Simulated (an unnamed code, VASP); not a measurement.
# In2Te2PtS2 (1T-PtTe2 under In2S2, AA'): VASP beside the unnamed code, part 2 of 2

Aim: how closely do two programs agree when they are given the same cell, functional and k mesh? Of the first pair: The structure shown is the start of the unnamed-code relaxation below; VASP solves that cell, so the two are compared at the walk's first step.

VASP 6.6.1 and the unnamed code.

So far: The structure; the unnamed code: relaxation, PBE with D3(BJ).

## Step 3: VASP: single point, PBE with D3(BJ), start cell, pair 1

Level of this step: PBE with D3(BJ); plane waves and PAW (Te, Pt, S, In_d) (VASP).

The same cell, functional, mesh and smearing now go to VASP, with its own data sets.

Lines of VASP's logs that name or quote its potential files are left out.

Contents of INCAR:

```
SYSTEM = In2Te2PtS2
PREC = Accurate
ENCUT = 400
EDIFF = 1E-06
NELM = 120
ISMEAR = -1
SIGMA = 0.05
LREAL = .FALSE.
ALGO = Normal
GGA = PE
IVDW = 12
NBANDS = 37
LASPH = .TRUE.
LORBIT = 11
LWAVE = .FALSE.
LCHARG = .FALSE.
ISIF = 2
LDIPOL = .TRUE.
IDIPOL = 3
DIPOL = 0.5 0.5 0.497
LVHAR = .TRUE.
GGA_COMPAT = .FALSE.
EFERMI = MIDGAP
NELMDL = -8
KPAR = 2
```

Contents of POSCAR:

```
In2Te2PtS2
1.0
    3.9600000000      0.0000000000      0.0000000000
   -1.9800000000      3.4294610000      0.0000000000
    0.0000000000      0.0000000000     52.2108830000
Te Pt S In
2 1 2 2
Direct
    0.6666666667      0.3333333333      0.3983843752
    0.3333333333      0.6666666667      0.4452774147
    0.0000000000      0.0000000000      0.4218308853
    0.0000000000      0.0000000000      0.5056096638
    0.0000000000      0.0000000000      0.6016156248
    0.3333333333      0.6666666667      0.5264152495
    0.3333333333      0.6666666667      0.5808100392
```

Contents of KPOINTS:

```
Automatic mesh
0
Gamma
12 12 1
0 0 0
```

The projector-augmented-wave data sets are Te, Pt, S and In_d (PBE family, release 64).

Command:

```
$ mpirun -np 2 vasp_std
```

Numbers of over 12 decimals in the logs are rounded to 6 here.

Output:

```text
[banner, memory and clock lines left out]
running    2 mpi-ranks, on    1 nodes
 distrk:  each k-point on    1 cores,    2 groups
 distr:  one band on    1 cores,    1 groups

 POSCAR found type information on POSCAR TePtS In
 POSCAR found :  4 types and       7 ions
 LDA part: xc-table for (Slater+PW92), standard interpolation
|                                                                             |
|           W    W    AA    RRRRR   N    N  II  N    N   GGGG   !!!           |
|           W    W   A  A   R    R  NN   N  II  NN   N  G    G  !!!           |
|           W    W  A    A  R    R  N N  N  II  N N  N  G       !!!           |
|           W WW W  AAAAAA  RRRRR   N  N N  II  N  N N  G  GGG   !            |
|           WW  WW  A    A  R   R   N   NN  II  N   NN  G    G                |
|           W    W  A    A  R    R  N    N  II  N    N   GGGG   !!!           |
|                                                                             |
|     One of the lattice vectors is very long (>50 A), but AMIN is rather     |
|     large. This can spoil convergence since charge sloshing might occur     |
|     along the long lattice vector. If problems with convergence are         |
|     observed, try to decrease AMIN to a smaller value (e.g. 0.01).          |
|     Note: This warning only applies if the self-consistency cycle is        |
|     used.                                                                   |
|                                                                             |

 POSCAR, INCAR and KPOINTS ok, starting setup
 FFT: planning ... GRIDC
 FFT: planning ... GRID_SOFT
 FFT: planning ... GRID
 WAVECAR not read
 entering main loop
       N       E                     dE             d eps       ncg     rms          rms(c)
DAV:   1     0.438672001381E+03    0.43867E+03   -0.19853E+04  1734   0.101E+03
DAV:   2     0.282815219841E+02   -0.41039E+03   -0.40006E+03  1812   0.259E+02
DAV:   3    -0.274662247852E+02   -0.55748E+02   -0.55130E+02  1788   0.118E+02
DAV:   4    -0.297166149038E+02   -0.22504E+01   -0.22325E+01  1940   0.271E+01
DAV:   5    -0.297717040618E+02   -0.55089E-01   -0.55032E-01  2025   0.411E+00
DAV:   6    -0.297733379793E+02   -0.16339E-02   -0.16337E-02  2196   0.690E-01
DAV:   7    -0.297733749264E+02   -0.36947E-04   -0.36945E-04  2126   0.986E-02
DAV:   8    -0.297733763840E+02   -0.14577E-05   -0.14574E-05  2108   0.190E-02    0.176E+01
DAV:   9    -0.284960773064E+02    0.12773E+01   -0.40626E+00  1773   0.223E+01    0.116E+01
DAV:  10    -0.285233340775E+02   -0.27257E-01   -0.29755E+00  1904   0.126E+01    0.399E+00
DAV:  11    -0.284205378239E+02    0.10280E+00   -0.36309E-01  1812   0.574E+00    0.165E+00
DAV:  12    -0.284132099746E+02    0.73278E-02   -0.13110E-01  1941   0.253E+00    0.819E-01
DAV:  13    -0.284131889625E+02    0.21012E-04   -0.30224E-02  1582   0.115E+00    0.406E-01
DAV:  14    -0.284127383460E+02    0.45062E-03   -0.45593E-03  1845   0.549E-01    0.188E-01
[...]
DAV:  21    -0.284130853530E+02   -0.85439E-05   -0.36060E-07  1066   0.434E-03    0.314E-03
DAV:  22    -0.284130978971E+02   -0.12544E-04   -0.30971E-07  1045   0.305E-03    0.143E-03
DAV:  23    -0.284131201662E+02   -0.22269E-04   -0.79427E-07  1123   0.469E-03    0.170E-03
DAV:  24    -0.284131243840E+02   -0.42178E-05   -0.88922E-08  1013   0.239E-03    0.134E-03
DAV:  25    -0.284131316349E+02   -0.72509E-05   -0.21103E-07  1025   0.265E-03    0.545E-04
DAV:  26    -0.284131343978E+02   -0.27630E-05   -0.79742E-08  1030   0.136E-03    0.318E-04
DAV:  27    -0.284131355013E+02   -0.11034E-05   -0.23105E-08   908   0.120E-03    0.222E-04
DAV:  28    -0.284131360612E+02   -0.55998E-06   -0.99146E-09   903   0.766E-04
   1 F= -.30643537E+02 E0= -.30643253E+02  d E =-.566947E-03
```

From OUTCAR (step 3):

```text
ion  position               nearest neighbor table
   1  0.667  0.333  0.398-   3 2.59   3 2.59   3 2.59   2 3.35   2 3.35   2 3.35
   2  0.333  0.667  0.445-   3 2.59   3 2.59   3 2.59   1 3.35   1 3.35   1 3.35
   3  0.000  0.000  0.422-   1 2.59   1 2.59   1 2.59   2 2.59   2 2.59   2 2.59
   4  0.000  0.000  0.506-   6 2.53   6 2.53   6 2.53
   5  0.000  0.000  0.602-   7 2.53   7 2.53   7 2.53
   6  0.333  0.667  0.526-   4 2.53   4 2.53   4 2.53   7 2.84
   7  0.333  0.667  0.581-   5 2.53   5 2.53   5 2.53   6 2.84

  LATTYP: Found a hexagonal cell.
 ALAT       =     3.9600000000
 C/A-ratio  =    13.1845664141

 Subroutine GETGRP returns: Found  6 space group operations
 (whereof  6 operations were pure point group operations)

The static configuration has the point symmetry C_3v.

 Found     19 irreducible k-points:

   k-points           NKPTS =     19   k-points in BZ     NKDIM =     19   number of bands    NBANDS=     37

   dimension x,y,z NGX =    28 NGY =   28 NGZ =  350
   dimension x,y,z NGXF=    56 NGYF=   56 NGZF=  700

   ENCUT  =  400.0 eV  29.40 Ry    5.42 a.u.   6.46  6.46 85.14*2*pi/ulx,y,z

   NELECT =      60.0000    total number of electrons

 k-points in reciprocal lattice and weights: Automatic mesh
   0.00000000  0.00000000  0.00000000       0.007
   0.08333333  0.00000000  0.00000000       0.042
   0.16666667 -0.00000000  0.00000000       0.042
   0.25000000  0.00000000  0.00000000       0.042
   0.33333333 -0.00000000  0.00000000       0.042
   0.41666667 -0.00000000  0.00000000       0.042
   0.50000000  0.00000000  0.00000000       0.021
   0.08333333  0.08333333  0.00000000       0.042
   0.16666667  0.08333333  0.00000000       0.083
[...]
0.33333333  0.25000000  0.00000000       0.083
   0.33333333  0.33333333  0.00000000       0.014

 dipolmoment           0.000000      0.000000      0.026208 electrons x Angstroem

 average (electrostatic) potential at core
       1 -96.7881       2 -96.8138       3 -76.9341       4 -93.9667       5 -93.8482
       6-103.6820       7-103.6216

 E-fermi :  -1.6186

 k-point     1 :       0.0000    0.0000    0.0000
  band No.  band energies     occupation
    ...
     26      -3.9203      2.00000
     27      -3.3012      2.00000
     28      -2.4529      2.00000
     29      -2.2664      2.00000
     30      -2.2664      2.00000
     31      -1.4951      0.15581
     32      -0.3410      0.00000
     33       0.5733      0.00000
     34       0.5733      0.00000
     35       1.6473      0.00000
    ...

 k-point     2 :       0.0833    0.0000    0.0000
  band No.  band energies     occupation
    ...
     26      -3.9898      2.00000
     27      -3.2741      2.00000
     28      -2.5300      2.00000
     29      -2.3631      2.00000
     30      -2.2555      1.99999
     31      -1.2206      0.00070
     32      -0.0935      0.00000
     33       0.0351      0.00000
     34       0.4427      0.00000
     35       1.6590      0.00000
    ...

 k-point     3 :       0.1667   -0.0000    0.0000
  band No.  band energies     occupation
    ...
     26      -4.4390      2.00000
     27      -3.2856      2.00000
     28      -2.8618      2.00000
     29      -2.6950      2.00000
     30      -1.9484      1.99727
     31      -0.9546      0.00000
     32      -0.6970      0.00000
     33       0.2736      0.00000
     34       0.3597      0.00000
     35       1.2882      0.00000
    ...

 Edisp (eV)   -2.23040

  Total       5.45455     5.45455     6.08554     0.00000     0.00000     0.00000
  in kB      12.32500    12.32501    13.75079     0.00000     0.00000     0.00000
  external pressure =       12.80 kB  Pullay stress =        0.00 kB

  energy-cutoff  :      400.00
  volume of cell :      709.06
      direct lattice vectors                 reciprocal lattice vectors
     3.960000000  0.000000000  0.000000000     0.252525253  0.145795505  0.000000000
    -1.980000000  3.429461000  0.000000000     0.000000000  0.291591011  0.000000000
     0.000000000  0.000000000 52.210883000     0.000000000  0.000000000  0.019153095

 POSITION                                       TOTAL-FORCE (eV/Angst)
 -----------------------------------------------------------------------------------
      1.98000      1.14315     20.80000         0.000000     -0.000000     -2.478919
     -0.00000      2.28631     23.24833        -0.000000      0.000000      2.448877
      0.00000      0.00000     22.02416        -0.000000     -0.000000      0.084294
      0.00000      0.00000     26.39833        -0.000000      0.000000     -0.418473
      0.00000      0.00000     31.41088        -0.000000      0.000000      0.341047
     -0.00000      2.28631     27.48461         0.000000     -0.000000      0.507031
     -0.00000      2.28631     30.32461         0.000000     -0.000000     -0.483856
 -----------------------------------------------------------------------------------
    total drift:                               -0.000001     -0.000003      0.000278

  FREE ENERGIE OF THE ION-ELECTRON SYSTEM (eV)
  ---------------------------------------------------
  free  energy   TOTEN  =       -30.6435366625 eV

  energy  without entropy=      -30.6429697157  energy(sigma->0) =      -30.64325319

 vacuum level on the upper side and lower side of the slab         3.066         2.717

 total charge
# of ion       s       p       d       tot
------------------------------------------
    1        1.385   1.957   0.077   3.420
    2        1.389   1.950   0.079   3.417
    3        0.730   0.817   8.150   9.697
    4        1.351   2.358   0.000   3.709
    5        1.348   2.359   0.000   3.706
    6        0.846   0.658   9.897  11.400
    7        0.842   0.659   9.897  11.397
--------------------------------------------------
tot          7.891  10.757  28.100  46.747

[... 3 further parts left out ...]
```

## Step 4: Differences

Known differences besides the potentials themselves: the unnamed code cuts the interaction across the vacuum, VASP repeats the sheet with a dipole correction (LDIPOL); the data sets hold 88 valence electrons in the unnamed code (on its default PAW (the set named soft_2) files) and 60 in VASP; the cutoff is 420 eV in the unnamed code and 400 eV in VASP. Total energies have different zeros and are not compared.

Forces (eV/Å; atoms numbered as in POSCAR):

```tsv
atom	unnamed code x, y, z	VASP x, y, z
Te1	0.000, 0.000, -2.494	0.000, 0.000, -2.479
Te2	0.000, 0.000, 2.465	0.000, 0.000, 2.449
Pt3	0.000, 0.000, 0.085	0.000, 0.000, 0.084
S4	0.000, 0.000, -0.412	0.000, 0.000, -0.418
S5	0.000, 0.000, 0.332	0.000, 0.000, 0.341
In6	0.000, 0.000, 0.498	0.000, 0.000, 0.507
In7	0.000, 0.000, -0.473	0.000, 0.000, -0.484
```

The forces differ by 6.2 meV/Å r.m.s., which is 0.8 % of the r.m.s. force of 0.785 eV/Å (both taken over all components). Where the cell holds vacuum, a pressure given here is an average over it and none of the material.

## Step 5: unnamed code: relaxation, PBE with D3(BJ)

This run makes the geometry at which the two programs are then compared.

The structure compared here is the end of the unnamed-code relaxation.

This is the run of step 2 again, met here at its other cell.

## Step 6: VASP: single point, PBE with D3(BJ), relaxed cell, pair 2

The same cell, functional, mesh and smearing now go to VASP, with its own data sets.

INCAR is that of step 3.

Contents of POSCAR:

```
In2Te2PtS2
1.0
    3.9344782408      0.0000000000      0.0000000000
   -1.9672391204      3.4073581071      0.0000000000
    0.0000000000      0.0000000000     52.2108828714
Te Pt S In
2 1 2 2
Direct
    0.6666666667      0.3333333333      0.3931636392
    0.3333333333      0.6666666667      0.4477558353
    0.0000000000      0.0000000000      0.4205853441
    0.0000000000      0.0000000000      0.5054830812
    0.0000000000      0.0000000000      0.6036629188
    0.3333333333      0.6666666667      0.5277748839
    0.3333333333      0.6666666667      0.5815175480
```

KPOINTS is that of step 3.

Command:

```
$ mpirun -np 2 vasp_std
```

Output:

```text
[banner, memory and clock lines left out]
running    2 mpi-ranks, on    1 nodes
[...]
LDA part: xc-table for (Slater+PW92), standard interpolation
 [... a notice as in an earlier step ...]

 POSCAR, INCAR and KPOINTS ok, starting setup
[...]
entering main loop
       N       E                     dE             d eps       ncg     rms          rms(c)
DAV:   1     0.429286579037E+03    0.42929E+03   -0.19835E+04  1710   0.101E+03
DAV:   2     0.260628090724E+02   -0.40322E+03   -0.39377E+03  1831   0.258E+02
DAV:   3    -0.277845177352E+02   -0.53847E+02   -0.52895E+02  1770   0.113E+02
DAV:   4    -0.301400817860E+02   -0.23556E+01   -0.23359E+01  1885   0.284E+01
[...]
DAV:  27    -0.288853723971E+02   -0.27442E-05   -0.53850E-08   952   0.122E-03    0.426E-04
DAV:  28    -0.288853734190E+02   -0.10219E-05   -0.13381E-08   898   0.851E-04    0.261E-04
DAV:  29    -0.288853741920E+02   -0.77299E-06   -0.70064E-09   898   0.543E-04
   1 F= -.31105990E+02 E0= -.31105825E+02  d E =-.328947E-03
```

From OUTCAR (step 6):

```text
 Edisp (eV)   -2.22062

  Total      -0.17650    -0.17650    -0.10953     0.00000     0.00000     0.00000
  in kB      -0.40401    -0.40401    -0.25072     0.00000     0.00000     0.00000
  external pressure =       -0.35 kB  Pullay stress =        0.00 kB

 POSITION                                       TOTAL-FORCE (eV/Angst)
 -----------------------------------------------------------------------------------
      1.96724      1.13579     20.52742         0.000000      0.000000      0.020282
     -0.00000      2.27157     23.37773        -0.000000     -0.000000     -0.019645
      0.00000      0.00000     21.95913         0.000000      0.000000     -0.001180
      0.00000      0.00000     26.39172         0.000000      0.000000     -0.004001
      0.00000      0.00000     31.51777         0.000000      0.000000      0.006325
     -0.00000      2.27157     27.55559         0.000000      0.000000      0.006217
     -0.00000      2.27157     30.36154        -0.000000      0.000000     -0.007997
 -----------------------------------------------------------------------------------
    total drift:                                0.000000     -0.000001     -0.001235

  FREE ENERGIE OF THE ION-ELECTRON SYSTEM (eV)
  ---------------------------------------------------
  free  energy   TOTEN  =       -31.1059897120 eV

  energy  without entropy=      -31.1056607651  energy(sigma->0) =      -31.10582524

[... 1 part as in an earlier step ...]

[... 2 further parts left out ...]
[key lines of the parts left out:]
E-fermi :  -1.5868
```

## Step 7: Comparison

What differs besides the data sets and the points named for the pairs above, as far as they apply: the data sets hold 88 valence electrons in the unnamed code (on its default PAW (the set named soft_2) files) and 60 in VASP. Total energies have different zeros and are not compared.

Compared:

```tsv
quantity	unnamed code	VASP	difference
gap on the k mesh (eV)	0.423	0.435	-0.013
```

The largest component of a force difference here is 20 meV/Å. A gap on the mesh is an upper bound, since the band edges may lie between its points; neither run holds spin-orbit coupling, which can move the band edges of a compound of Pt. Where the cell holds vacuum, a pressure given here is an average over it and none of the material.

## Step 8: Outcome

```
r.m.s. force difference (single point, PBE with D3(BJ), start cell, pair 1)           : 0.79 % of the r.m.s. force
difference in gap on the k mesh (single point, PBE with D3(BJ), relaxed cell, pair 2) : -0.013 eV
r.m.s. force difference (single point, PBE with D3(BJ), relaxed cell, pair 2)         : 6.7 meV/Å
```

What this shows: The r.m.s. force difference is 6.7 meV/Å (single point, PBE with D3(BJ), relaxed cell, pair 2), within the 12 meV/Å picked in this series as the mark of a large difference. The data sets hold unlike numbers of valence electrons (88 in the unnamed code and 60 in VASP), so part of the differences may come from the potentials. Such differences can come from data sets, numerical settings and the points named under the comparisons, not from the functional's error against experiment.

[Lines on the potential files, build, host, timing and source positions are cut from VASP's logs without a mark.]

[Logs are printed without paths, hosts, clocks, repeated set-up lines and the standing remarks that a program may print on its own settings, such as how far it seeks lower states.]

[Hosts, paths, dates, database ids (printed as entryN), source tags and the programs' standing remarks are cut or masked in the printed files.]

[VASP runs that did not converge can be left out without a line of their own.]
